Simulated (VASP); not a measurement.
# WO₃: constrained molecular dynamics

WO₃, molecule in box, 4 atoms in the cell. PBE, constrained or biased molecular dynamics; PAW potentials O, W (PBE set).

Held coordinates: R 4 3.

## Input

INCAR:
```
SYSTEM = WO3
  PREC = Normal
  EDIFF = 1E-5
  LREAL = .FALSE.
  ALGO = Normal
  NELMIN = 4
  ISYM = 0
  LWAVE = .FALSE.
  LCHARG = .FALSE.
  IBRION = 0
  ISIF = 2
  TEBEG = 350
  POTIM = 1.0
  RANDOM_SEED = 58876 0 0
  ENCUT = 400
  ISMEAR = 0
  SIGMA = 0.02
  MDALGO = 2
  SMASS = 0
  LBLUEOUT = .TRUE.
  NSW = 40
```

KPOINTS:
```
k-points
0
Gamma
  1 1 1
```

ICONST:
```
R 4 3 0
R 4 2 7
A 3 4 2 7
M 4 3 2 7
P 4 3 4 2 7
W 4 3 2.06 9 14 7
cX 4 7
X 3 7
```

POSCAR:
```
WO3
1.0
    7.5000000000      0.0000000000      0.0000000000
    0.0000000000      8.5000000000      0.0000000000
    0.0000000000      0.0000000000      9.0000000000
O W
3 1
Direct
    0.4243666700      0.5336588300      0.6461833300
    0.5989266700      0.3679529500      0.4251944500
    0.4010733300      0.6320470500      0.3538166700
    0.4071799900      0.4690823500      0.4661611200
```

Commands:
```
cat potpaw_PBE.64/O/POTCAR potpaw_PBE.64/W/POTCAR > POTCAR
mpirun -np 1 vasp_gam > vasp.out
```

## Result

- Mean force dA/dxi (eV per unit): -1.53

The thermostat is set to 350 K; after its first fifth the run averages 368 K.

The constraints are off by 4.4e-06 at most, with SHAKETOL = 1e-05.

ICONST:
```
R 4 3 0
R 4 2 7
A 3 4 2 7
M 4 3 2 7
P 4 3 4 2 7
W 4 3 2.06 9 14 7
cX 4 7
X 3 7
```

REPORT:
```
MDALGO =   2
               SCALING =       0
                 CNEXP =     9.000   14.000
           EQUI_REGIME =      0
          SHAKEMAXITER =      1000
              SHAKETOL =   0.100000E-04
          SHAKETOLSOFT =   0.100000E-04
              SHAKESCA =    2.00000000
           RANDOM_SEED =             58876                0                0

   original number of atomic DOF:          9
   number of independent constraints:      1
   number of active DOF:                   8

========================================
         MD step No.       1
========================================

  Atomic velocities initialized by STEP_tb

  >Monit_coord
   mc> R          1.71551
   mc> A          1.87580
   mc> M          1.01472
   mc> P          1.00004
   mc> W          0.87483
   mc> cX         3.05385
   mc> X          0.40107

  SHAKE converged in   11 steps

  >Const_coord
   cc> R    1.71558   1.71557 -0.299196E-05

  >Blue_moon
        lambda        |z|^(-1/2)    GkT           |z|^(-1/2)*(lambda+GkT)
   b_m>  0.466933E+01  0.383654E+01  0.324963E-13  0.179141E+02

  >Energies
                    E_tot             E_pot             E_kin               EPS                ES
[... 57 lines left out ...]
   mc> M          0.98423
   mc> P          0.99938
   mc> W          0.87483
   mc> cX         3.06078
   mc> X          0.38361

  SHAKE converged in    9 steps

  >Const_coord
   cc> R    1.71558   1.71558  0.411308E-05

  >Blue_moon
        lambda        |z|^(-1/2)    GkT           |z|^(-1/2)*(lambda+GkT)
   b_m> -0.160003E+01  0.383654E+01 -0.914026E-14 -0.613856E+01

  >Energies
                    E_tot             E_pot             E_kin               EPS                ES
   e_b>   -0.31753907E+02   -0.31847923E+02    0.20997844E+00    0.39897040E-02   -0.11826792E+00

  >Temperature
               T_sim     T_inst
   tmprt>    350.000    609.171

  >Thermostat:
           s(n+1) sdot(n+1)      s(n)   sdot(n)        Qs
   s_b>  -0.46673   0.02781  -0.49015   0.01904   0.00377

           RANDOM_SEED =             58876               24                0
```

Limits: the run is only 0.04 ps long, so its averages are rough.

VASP 6.6.1 took 106 s on 1 core (Intel Xeon Platinum 8488C (Sapphire Rapids)), a shared host.
